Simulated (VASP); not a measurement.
Sb3Pb: single point with PBE

Crystal: Sb3Pb.

```xyz
8
Lattice="6.2143 0.0000 0.0000 0.0000 6.2143 0.0000 0.0000 0.0000 6.2143" Properties=species:S:1:pos:R:3 pbc="T T T"
Sb    1.5536    0.0000    3.1072
Sb    3.1072    4.6608    0.0000
Sb    4.6608    0.0000    3.1072
Sb    3.1072    1.5536    0.0000
Sb    0.0000    3.1072    4.6608
Sb    0.0000    3.1072    1.5536
Pb    0.0000    0.0000    0.0000
Pb    3.1072    3.1072    3.1072
```

The cell was built by a generator and needn't be a form met in nature.

The cell isn't the ideal one: species swapped into the V3Pd type (Pm-3n, No. 223).

```json
{"Program": "VASP 6.6.1", "Task": "single point", "Functional": "PBE", "Potentials or basis": "VASP PAW PBE potentials, release 64 (Sb, Pb_d)", "Cutoff": "520 eV", "k mesh": "4 × 4 × 4", "Occupations": "gaussian, width 0.1 eV", "Spin": "no spin polarisation"}
```

| Quantity | Value |
| --- | --- |
| Pressure | -0.8 GPa |
| Band gap on the k mesh | none (metal or under the smearing width) |

Levels at points of the mesh, in eV from the Fermi level:
```
           k point  band 26  band 27  band 28  band 29  band 30  band 31  band 32  band 33
(0.00, 0.00, 0.00)    -1.90    -1.90    -1.24    -1.24    -1.24     0.90     0.90     0.90
(0.50, 0.00, 0.00)    -1.61    -0.71    -0.71    -0.44    -0.44     0.42     0.42     1.33
(0.50, 0.50, 0.00)    -1.23    -1.00    -1.00    -0.43     0.40     1.21     1.21     1.23
(0.50, 0.50, 0.50)    -1.21     0.18     0.18     0.18     0.18     0.18     0.18     0.36
```

Run time: 110 s on 1 thread of AMD EPYC 7R13 Processor (Zen 3), with other jobs on the host, peak memory 0.33 GiB.

Spin-orbit coupling is left out, which matters for the levels of Pb, Sb.
